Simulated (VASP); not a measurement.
# SrIr2 with PBEsol: from relaxation to properties, part 3 of 5

Aim: relax SrIr2, then compute properties on the relaxed cell. The start is a cell from a database of measured crystal structures.

VASP 6.6.1; PBEsol; plane waves and PAW (Sr_sv, Ir).

So far. Step 3 (Second relaxation): It ends with forces that vanish by symmetry and a pressure of -0.02 GPa. The volume moved by under 0.01 %: the run met its threshold at the first step. Step 4 (Density, ELF and potential (PBEsol)): In this run the pressure is -0.02 GPa, small enough to go on. The relaxed cell has a = 7.649 Å (conventional setting).

The database entry behind the starting cell differs from later determinations by our own check (an axis about 1.2 % short against later determinations), so it need not match the best structure at ambient conditions.

**5. Band structure (PBEsol)**

The mesh alone shows little of the dispersion and can miss band extrema, so KPOINTS_OPT adds a path through the symmetry points after the self-consistent cycle.

The input, INCAR:

```
SYSTEM = SrIr2
PREC = Accurate
ENCUT = 400
EDIFF = 1E-06
NELM = 100
ISMEAR = 1
SIGMA = 0.2
LREAL = .FALSE.
ALGO = Normal
GGA = PS
NBANDS = 44
LASPH = .TRUE.
LORBIT = 11
LWAVE = .FALSE.
LCHARG = .FALSE.
KPAR = 4
```

The input, POSCAR:

```
SrIr2
1.0
    0.0000000000      3.8247348053      3.8247348053
    3.8247348053      0.0000000000      3.8247348053
    3.8247348053      3.8247348053      0.0000000000
Sr Ir
2 4
Direct
    0.0000000000      0.0000000000      0.0000000000
    0.2500000000      0.2500000000      0.2500000000
    0.6250000000      0.6250000000      0.6250000000
    0.1250000000      0.6250000000      0.6250000000
    0.6250000000      0.6250000000      0.1250000000
    0.6250000000      0.1250000000      0.6250000000
```

The input, KPOINTS:

```
Automatic mesh
0
Gamma
5 5 5
0 0 0
```

The input, KPOINTS_OPT:

```
Line mode
16
Line-mode
Reciprocal
  0.00000000   0.00000000   0.00000000 GAMMA
  0.50000000   0.00000000   0.50000000 X

  0.50000000   0.00000000   0.50000000 X
  0.50000000   0.25000000   0.75000000 W

  0.50000000   0.25000000   0.75000000 W
  0.37500000   0.37500000   0.75000000 K

  0.37500000   0.37500000   0.75000000 K
  0.00000000   0.00000000   0.00000000 GAMMA

  0.00000000   0.00000000   0.00000000 GAMMA
  0.50000000   0.50000000   0.50000000 L

  0.50000000   0.50000000   0.50000000 L
  0.62500000   0.25000000   0.62500000 U

  0.62500000   0.25000000   0.62500000 U
  0.50000000   0.25000000   0.75000000 W

  0.50000000   0.25000000   0.75000000 W
  0.50000000   0.50000000   0.50000000 L

  0.50000000   0.50000000   0.50000000 L
  0.37500000   0.37500000   0.75000000 K

  0.62500000   0.25000000   0.62500000 U
  0.50000000   0.00000000   0.50000000 X
```

The projector-augmented-wave data sets are Sr_sv and Ir (PBE family, release 64).

Launch:

```sh
> mpirun -np 4 vasp_std
```

The program printed:

```text
[... set-up lines as in an earlier step ...]
 entering main loop
       N       E                     dE             d eps       ncg     rms          rms(c)
DAV:   1     0.440500951752E+03    0.44050E+03   -0.21312E+04   880   0.101E+03
DAV:   2    -0.177383066942E+02   -0.45824E+03   -0.42505E+03   880   0.330E+02
DAV:   3    -0.467734484369E+02   -0.29035E+02   -0.27667E+02  1224   0.810E+01
DAV:   4    -0.485076328767E+02   -0.17342E+01   -0.17150E+01  1448   0.158E+01
DAV:   5    -0.485217370420E+02   -0.14104E-01   -0.14097E-01  1160   0.132E+00    0.619E+01
DAV:   6    -0.448435265819E+02    0.36782E+01   -0.15932E+01  1168   0.247E+01    0.147E+01
DAV:   7    -0.444172897115E+02    0.42624E+00   -0.16975E+00  1144   0.865E+00    0.110E+01
DAV:   8    -0.443273978104E+02    0.89892E-01   -0.15064E-01  1136   0.193E+00    0.460E+00
DAV:   9    -0.443181566891E+02    0.92411E-02   -0.27971E-02  1496   0.954E-01    0.714E-01
DAV:  10    -0.443178325927E+02    0.32410E-03   -0.17885E-03  1212   0.253E-01    0.180E-01
DAV:  11    -0.443178903255E+02   -0.57733E-04   -0.19844E-04  1204   0.717E-02    0.179E-01
DAV:  12    -0.443178765186E+02    0.13807E-04   -0.20692E-05  1256   0.264E-02    0.364E-02
DAV:  13    -0.443178765553E+02   -0.36683E-07   -0.11399E-06   712   0.627E-03
   1 F= -.44317877E+02 E0= -.44314782E+02  d E =-.928510E-02
 Start KPOINTS_OPT (optional k-point list driver)
k-point batch [1-10\160]
       N       E                     dE             ncg
DAV:   1     0.394651172111E+04    0.83594E+03      880
DAV:   2    -0.580158954954E+03   -0.45267E+04      888
DAV:   3    -0.854633538569E+03   -0.27447E+03     1216
DAV:   4    -0.867219505054E+03   -0.12586E+02     1400
DAV:   5    -0.867475047182E+03   -0.25554E+00     1272
DAV:   6    -0.867479461435E+03   -0.44143E-02     1288
DAV:   7    -0.867479580031E+03   -0.11860E-03     1320
DAV:   8    -0.867479582466E+03   -0.24346E-05     1032
DAV:   9    -0.867479582637E+03   -0.17176E-06      744
[...]
k-point batch [151-160\160]
       N       E                     dE             ncg
DAV:   1     0.396796738959E+04   -0.96231E+04      880
DAV:   2    -0.694542448830E+03   -0.46625E+04      892
DAV:   3    -0.960111338868E+03   -0.26557E+03     1216
DAV:   4    -0.974266864959E+03   -0.14156E+02     1512
DAV:   5    -0.974362723073E+03   -0.95858E-01     1108
DAV:   6    -0.974364254371E+03   -0.15313E-02     1224
DAV:   7    -0.974364322599E+03   -0.68228E-04     1260
DAV:   8    -0.974364323927E+03   -0.13278E-05     1040
DAV:   9    -0.974364324025E+03   -0.97658E-07      692
```

The job ended after 65 s (4 MPI ranks of Intel Xeon Platinum 8375C at 2.90GHz (Ice Lake), shared host; peak memory 0.96 GiB; 4.3 min of CPU time).

OUTCAR, selected parts (step 5):

```text
   k-points           NKPTS =     10   k-points in BZ     NKDIM =     10   number of bands    NBANDS=     44

   NELECT =      56.0000    total number of electrons

 E-fermi :   6.0616

 k-point     1 :       0.0000    0.0000    0.0000
  band No.  band energies     occupation
    ...
     22       5.8025      2.06952
     23       5.8025      2.06952
     24       5.8025      2.06952
     25       5.8825      2.02117
     26       5.8825      2.02117
     27       6.8938     -0.00000
     28       6.8938     -0.00000
     29       7.3252     -0.00000
     30       7.4546     -0.00000
     31       7.4546     -0.00000
    ...

  Total       -0.0149941     -0.0149941     -0.0149941     -0.0000000     -0.0000000      0.0000000
  in kB       -0.2146822     -0.2146822     -0.2146822     -0.0000000     -0.0000000      0.0000000
  external PRESSURE =      -0.2146822 kB  Pullay stress =       0.0000000 kB

 POSITION                                       TOTAL-FORCE (eV/Angst)
 -----------------------------------------------------------------------------------
      0.00000      0.00000      0.00000         0.000000      0.000000      0.000000
      1.91237      1.91237      1.91237        -0.000000     -0.000000     -0.000000
      4.78092      4.78092      4.78092         0.000000      0.000000      0.000000
      4.78092      2.86855      2.86855         0.000000      0.000000      0.000000
      2.86855      2.86855      4.78092        -0.000000      0.000000      0.000000
      2.86855      4.78092      2.86855         0.000000      0.000000      0.000000
 -----------------------------------------------------------------------------------
    total drift:                                0.000000      0.000000      0.000000

  FREE ENERGIE OF THE ION-ELECTRON SYSTEM (eV)
  ---------------------------------------------------
  free  energy   TOTEN  =       -44.3178765553 eV

  energy  without entropy=      -44.3085914555  energy(sigma->0) =      -44.31478152

[... 8 parts as in an earlier step ...]

[... 8 further parts left out ...]
```

Spin-orbit coupling is off here; with elements this heavy it splits and shifts levels by tenths of an eV or more.

This step gave:

| Item | Value |
| --- | --- |
| bands | 44 |
| Fermi energy | 6.062 eV |
| pressure | -0.02147 GPa |

Electronic bands along the path, in eV, zero at the Fermi level; # counts the bands kept:

| point | #17 | #18 | #19 | #20 | #21 | #22 | #23 | #24 |
| --- | --- | --- | --- | --- | --- | --- | --- | --- |
| Γ | -0.18 | -0.18 | 0.83 | 0.83 | 1.26 | 1.39 | 1.39 | 1.39 |
| 0.47 of the way | -0.69 | -0.56 | -0.25 | 0.42 | 0.42 | 0.56 | 1.16 | 2.02 |
| X | -1.60 | -1.60 | -0.29 | -0.29 | -0.17 | -0.17 | 1.91 | 1.91 |
| 0.47 of the way | -1.31 | -1.31 | -0.51 | -0.51 | 0.03 | 0.03 | 1.83 | 1.83 |
| W | -0.84 | -0.84 | -0.81 | -0.81 | 0.30 | 0.30 | 1.61 | 1.61 |
| 0.53 of the way | -1.10 | -0.95 | -0.78 | -0.61 | 0.09 | 0.35 | 1.40 | 2.07 |
| K | -1.38 | -1.08 | -0.72 | -0.58 | -0.01 | 0.31 | 1.34 | 2.36 |
| 0.53 of the way | -0.49 | -0.40 | -0.23 | 0.30 | 0.58 | 0.87 | 1.28 | 2.29 |
| Γ | -0.18 | -0.18 | 0.83 | 0.83 | 1.26 | 1.39 | 1.39 | 1.39 |
| 0.47 of the way | -0.31 | -0.25 | -0.25 | 0.32 | 0.32 | 1.44 | 1.94 | 1.94 |
| L | -0.41 | -0.41 | -0.37 | 0.03 | 0.03 | 1.92 | 2.33 | 2.59 |
| 0.47 of the way | -0.67 | -0.53 | -0.47 | -0.26 | 0.02 | 1.27 | 1.36 | 2.64 |
| U | -1.38 | -1.08 | -0.72 | -0.58 | -0.01 | 0.31 | 1.34 | 2.36 |
| 0.47 of the way | -1.10 | -0.95 | -0.78 | -0.61 | 0.09 | 0.35 | 1.40 | 2.07 |
| W | -0.84 | -0.84 | -0.81 | -0.81 | 0.30 | 0.30 | 1.61 | 1.61 |
| 0.47 of the way | -0.90 | -0.57 | -0.57 | -0.50 | 0.04 | 0.89 | 1.40 | 2.35 |
| L | -0.41 | -0.41 | -0.37 | 0.03 | 0.03 | 1.92 | 2.33 | 2.59 |
| 0.47 of the way | -0.67 | -0.53 | -0.47 | -0.26 | 0.02 | 1.27 | 1.36 | 2.64 |
| K | -1.38 | -1.08 | -0.72 | -0.58 | -0.01 | 0.31 | 1.34 | 2.36 |
| jump to U | -1.38 | -1.08 | -0.72 | -0.58 | -0.01 | 0.31 | 1.34 | 2.36 |
| 0.47 of the way | -1.52 | -1.38 | -0.47 | -0.42 | -0.12 | 0.04 | 1.70 | 2.05 |
| X | -1.60 | -1.60 | -0.29 | -0.29 | -0.17 | -0.17 | 1.91 | 1.91 |

Of the projections kept (Sr, Ir), the largest for each band there; the rest of the weight can lie on other orbitals:

| point | #17 | #18 | #19 | #20 | #21 | #22 | #23 | #24 |
| --- | --- | --- | --- | --- | --- | --- | --- | --- |
| Γ | Ir 0.98 | Ir 0.98 | Sr 0.52 | Sr 0.52 | Ir 0.99 | Ir 0.66 | Ir 0.66 | Ir 0.66 |
| X | Ir 0.93 | Ir 0.93 | Ir 0.99 | Ir 0.99 | Ir 0.98 | Ir 0.98 | Ir 0.71 | Ir 0.71 |
| W | Ir 0.97 | Ir 0.97 | Ir 0.94 | Ir 0.94 | Ir 1.00 | Ir 1.00 | Ir 0.93 | Ir 0.93 |
| K | Ir 0.96 | Ir 0.94 | Ir 0.98 | Ir 0.96 | Ir 0.99 | Ir 1.00 | Ir 0.95 | Ir 0.72 |
| Γ | Ir 0.98 | Ir 0.98 | Sr 0.52 | Sr 0.52 | Ir 0.99 | Ir 0.66 | Ir 0.66 | Ir 0.66 |
| L | Ir 0.99 | Ir 0.99 | Ir 1.00 | Ir 1.00 | Ir 1.00 | Ir 0.87 | Ir 1.00 | Ir 0.59 |

There is no gap at this level.

**6. Total and projected DOS (PBEsol)**

Here the states are counted by energy and projected on the atoms. The mesh is finer than in the run before.

Changes to INCAR since step 5:

```diff
@@ -5,3 +5,3 @@
 NELM = 100
-ISMEAR = 1
+ISMEAR = -5
 SIGMA = 0.2
@@ -16 +16,2 @@
 KPAR = 4
+NEDOS = 2001
```

POSCAR is that of step 5.

The input, KPOINTS:

```
Automatic mesh
0
Gamma
7 7 7
0 0 0
```

Launch:

```sh
> mpirun -np 4 vasp_std
```

The program printed:

```text
[... set-up lines as in an earlier step ...]
 entering main loop
       N       E                     dE             d eps       ncg     rms          rms(c)
DAV:   1     0.428520887769E+03    0.42852E+03   -0.21482E+04  1760   0.102E+03
DAV:   2    -0.190820123893E+02   -0.44760E+03   -0.41580E+03  1764   0.329E+02
DAV:   3    -0.468176101553E+02   -0.27736E+02   -0.26495E+02  2456   0.790E+01
DAV:   4    -0.485009150629E+02   -0.16833E+01   -0.16629E+01  2880   0.154E+01
DAV:   5    -0.485185122026E+02   -0.17597E-01   -0.17611E-01  2372   0.143E+00    0.619E+01
DAV:   6    -0.448345958434E+02    0.36839E+01   -0.15762E+01  2332   0.246E+01    0.149E+01
DAV:   7    -0.444263088053E+02    0.40829E+00   -0.15726E+00  2296   0.841E+00    0.108E+01
DAV:   8    -0.443436503743E+02    0.82658E-01   -0.14462E-01  2320   0.183E+00    0.455E+00
DAV:   9    -0.443349527075E+02    0.86977E-02   -0.28478E-02  2944   0.975E-01    0.655E-01
DAV:  10    -0.443345578003E+02    0.39491E-03   -0.19161E-03  2424   0.262E-01    0.184E-01
DAV:  11    -0.443346115824E+02   -0.53782E-04   -0.20469E-04  2300   0.728E-02    0.187E-01
DAV:  12    -0.443345969004E+02    0.14682E-04   -0.23385E-05  2536   0.289E-02    0.419E-02
DAV:  13    -0.443345956583E+02    0.12421E-05   -0.14585E-06  1512   0.695E-03    0.157E-02
DAV:  14    -0.443345945946E+02    0.10637E-05   -0.18618E-07  1128   0.247E-03    0.420E-03
DAV:  15    -0.443345944195E+02    0.17509E-06   -0.70454E-08  1112   0.139E-03
   1 F= -.44334594E+02 E0= -.44334594E+02  d E =0.000000E+00
 -----------------------------------------------------------------------------
|                                                                             |
|           W    W    AA    RRRRR   N    N  II  N    N   GGGG   !!!           |
|           W    W   A  A   R    R  NN   N  II  NN   N  G    G  !!!           |
|           W    W  A    A  R    R  N N  N  II  N N  N  G       !!!           |
|           W WW W  AAAAAA  RRRRR   N  N N  II  N  N N  G  GGG   !            |
|           WW  WW  A    A  R   R   N   NN  II  N   NN  G    G                |
|           W    W  A    A  R    R  N    N  II  N    N   GGGG   !!!           |
|                                                                             |
|     Tetrahedron method does not include variations of the Fermi             |
|     occupations, so forces and stress will be inaccurate. We suggest        |
|     using a different smearing scheme ISMEAR = 1 or 2 for metals in         |
|     relaxations.                                                            |
|                                                                             |
 -----------------------------------------------------------------------------
```

Elapsed: 17 s, on 4 MPI ranks; peak memory 0.92 GiB.

OUTCAR, selected parts (step 6):

```text
   k-points           NKPTS =     20   k-points in BZ     NKDIM =     20   number of bands    NBANDS=     44

   NELECT =      56.0000    total number of electrons

 E-fermi :   6.0810

 k-point     1 :       0.0000    0.0000    0.0000
  band No.  band energies     occupation
    ...
     22       5.7999      2.00000
     23       5.7999      2.00000
     24       5.7999      2.00000
     25       5.8783      2.00000
     26       5.8783      2.00000
     27       6.8986      0.00000
     28       6.8986      0.00000
     29       7.3078      0.00000
     30       7.4553      0.00000
     31       7.4553      0.00000
    ...

  Total       -0.0757992     -0.0757992     -0.0757992      0.0000000      0.0000000      0.0000000
  in kB       -1.0852792     -1.0852792     -1.0852792      0.0000000      0.0000000      0.0000000
  external PRESSURE =      -1.0852792 kB  Pullay stress =       0.0000000 kB

 POSITION                                       TOTAL-FORCE (eV/Angst)
 -----------------------------------------------------------------------------------
      0.00000      0.00000      0.00000        -0.000000     -0.000000     -0.000000
      1.91237      1.91237      1.91237         0.000000      0.000000      0.000000
      4.78092      4.78092      4.78092        -0.000000      0.000000      0.000000
      4.78092      2.86855      2.86855        -0.000000      0.000000      0.000000
      2.86855      2.86855      4.78092        -0.000000      0.000000      0.000000
      2.86855      4.78092      2.86855        -0.000000      0.000000      0.000000
 -----------------------------------------------------------------------------------
    total drift:                                0.000000      0.000000      0.000000

  FREE ENERGIE OF THE ION-ELECTRON SYSTEM (eV)
  ---------------------------------------------------
  free  energy   TOTEN  =       -44.3345944195 eV

  energy  without entropy=      -44.3345944195  energy(sigma->0) =      -44.33459442

[... 7 parts as in an earlier step ...]

[... 9 further parts left out ...]
```

With tetrahedra the forces and stress of a metal are not exact derivatives of the energy.

This step gave:

- SCF cycles: 15
- irreducible k-points: 20
- free energy (TOTEN): -44.33 eV
- Fermi energy: 6.081 eV
- pressure: -0.1085 GPa
- DOS at the Fermi level: 9.906 states/eV/cell

The density of states has structure finer than the step of the table below, so its rows give means over 0.5 eV, whole bins alone (the curve runs from -12.0 to 2.26 eV). Peaks (eV: height): total -3.64: 12.6, -3.28: 12.9, -2.92: 13.5, -0.55: 15.1; Ir d -3.28: 9.55, -2.92: 9.72, -0.55: 12.7, 0.03: 9.82; Ir p -2.13: 0.803, -1.70: 0.66, 1.32: 1.30, 2.19: 0.931; Ir s -6.88: 0.691, -5.01: 1.06, -4.00: 0.672, -3.64: 0.669; Sr d -2.92: 0.276, -2.06: 0.265, 1.32: 0.384, 2.19: 0.406.

States under -12.0 eV and over 2.3 eV are left out. Table of density of states by energy, zero at the Fermi level; means over each step; values in states/eV/cell:

| energy (eV) | total | Ir d | Ir p | Ir s | Sr d | Sr p |
| --- | --- | --- | --- | --- | --- | --- |
| -9.0 | 0 | 0 | 0 | 0 | 0 | 0 |
| -8.5 | 0.00196 | 5.3e-4 | 0 | 0.00107 | 0 | 0 |
| -8.0 | 0.245 | 0.0688 | 0.00494 | 0.131 | 0 | 0.00183 |
| -7.5 | 0.585 | 0.180 | 0.0236 | 0.291 | 6.1e-4 | 0.00754 |
| -7.0 | 1.21 | 0.420 | 0.0702 | 0.550 | 0.00338 | 0.0202 |
| -6.5 | 1.31 | 0.466 | 0.0995 | 0.561 | 0.00633 | 0.0222 |
| -6.0 | 0.645 | 0.229 | 0.0569 | 0.266 | 0.00453 | 0.0104 |
| -5.5 | 0.790 | 0.363 | 0.0545 | 0.240 | 0.0123 | 0.00782 |
| -5.0 | 4.46 | 2.62 | 0.192 | 0.894 | 0.0622 | 0.0297 |
| -4.5 | 4.50 | 3.08 | 0.148 | 0.473 | 0.0492 | 0.0294 |
| -4.0 | 6.21 | 4.25 | 0.302 | 0.488 | 0.0636 | 0.0640 |
| -3.5 | 9.16 | 6.81 | 0.310 | 0.325 | 0.131 | 0.105 |
| -3.0 | 8.78 | 6.30 | 0.401 | 0.368 | 0.164 | 0.149 |
| -2.5 | 7.08 | 4.98 | 0.446 | 0.261 | 0.153 | 0.119 |
| -2.0 | 7.86 | 5.25 | 0.581 | 0.336 | 0.197 | 0.130 |
| -1.5 | 7.36 | 5.18 | 0.488 | 0.216 | 0.184 | 0.125 |
| -1.0 | 6.83 | 4.94 | 0.408 | 0.238 | 0.164 | 0.103 |
| -0.5 | 10.5 | 8.82 | 0.290 | 0.115 | 0.163 | 0.0564 |
| 0.0 | 5.42 | 4.60 | 0.294 | 0.0427 | 0.0628 | 0.0116 |
| 0.5 | 2.42 | 1.77 | 0.272 | 0.0228 | 0.0673 | 0.0113 |
| 1.0 | 2.85 | 1.59 | 0.489 | 0.0445 | 0.139 | 0.0294 |
| 1.5 | 3.68 | 1.91 | 0.631 | 0.0594 | 0.209 | 0.0501 |
| 2.0 | 2.16 | 0.630 | 0.473 | 0.0355 | 0.209 | 0.0832 |

The finer mesh and the other smearing move the Fermi level by +0.02 eV from the 5×5×5 run, a small shift, which tests the Fermi level alone. Of the states within 0.3 eV of the Fermi level, the largest shares in the PAW spheres are Ir d 85 % and Ir p 5 %. The rest lies in smaller channels or between the spheres.

(Continued in part 4 of 5.)

[Lines on the potential files, build, host, timing and source positions are cut from VASP's logs without a mark.]

[Logs are printed without paths, hosts, clocks, repeated set-up lines and the standing remarks that a program may print on its own settings, such as how far it seeks lower states.]

[Hosts, paths, dates, database ids (printed as entryN), source tags and the programs' standing remarks are cut or masked in the printed files.]

[A measured line is paired with the nearest computed mode of its activity, which favours agreement.]

[In band tables of VASP the shares of atoms and orbitals are scaled to a sum of 1 inside the atoms' spheres.]
